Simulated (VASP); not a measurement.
Data:

```
SnS2
1.0
    1.85106    -3.20613     0.00000
    1.85106     3.20613     0.00000
    0.00000     0.00000     6.55738
Sn S
1 2
Direct
  0.00000   0.00000   0.00000
  0.33333   0.66667   0.22530
  0.66667   0.33333   0.77470
```

Calculation: PBE GGA, VASP's PBE PAW potentials (set 64) (plane waves; VASP). Settings: 480 eV cut-off, 10×10×6 Γ-centred mesh, Gaussian smearing of 0.050 eV, potentials Sn_d S.

Without a dispersion term in the relaxation, distances and binding between the weakly bound layers, chains or molecules are unreliable, and so is what depends on them.

Each row applies one change to this cell, which was relaxed at other settings and keeps the small stress of the first row; at a fixed cut-off the stress holds a Pulay part, so it need not integrate to ΔE exactly. Stress is in GPa, positive when the cell is compressed.

```csv
change,ΔE (meV/atom),σxx,σyy,σzz,"largest shear component, with its sign (GPa)"
none,0.0,-0.02,-0.02,0.13,0.00
shear strain γ_xy = +0.5 % with the ions relaxed,0.1,0.00,0.00,0.16,-0.20
shear strain γ_xy = +1.5 % with the ions relaxed,0.7,0.00,0.02,0.16,-0.59
shear strain γ_xy = -1.5 % with the ions relaxed,0.7,0.00,0.02,0.16,0.59
shear strain γ_xy = +2.0 % with the ions relaxed,1.3,0.01,0.04,0.16,-0.79
shear strain γ_xy = -2.0 % with the ions relaxed,1.3,0.01,0.04,0.16,0.79
shear strain γ_xy = +2.5 % with the ions relaxed,2.0,0.02,0.07,0.16,-0.99
shear strain γ_xy = -2.5 % with the ions relaxed,2.0,0.02,0.07,0.16,0.99
shear strain γ_xy = +3.0 % with the ions relaxed,2.9,0.02,0.10,0.17,-1.19
shear strain γ_xy = -3.0 % with the ions relaxed,2.9,0.02,0.10,0.17,1.19
```

Failed runs are left out, and for metals the shear rows, which the mesh's noise covers.

The compound is SnS2 in the 1T layered structure.
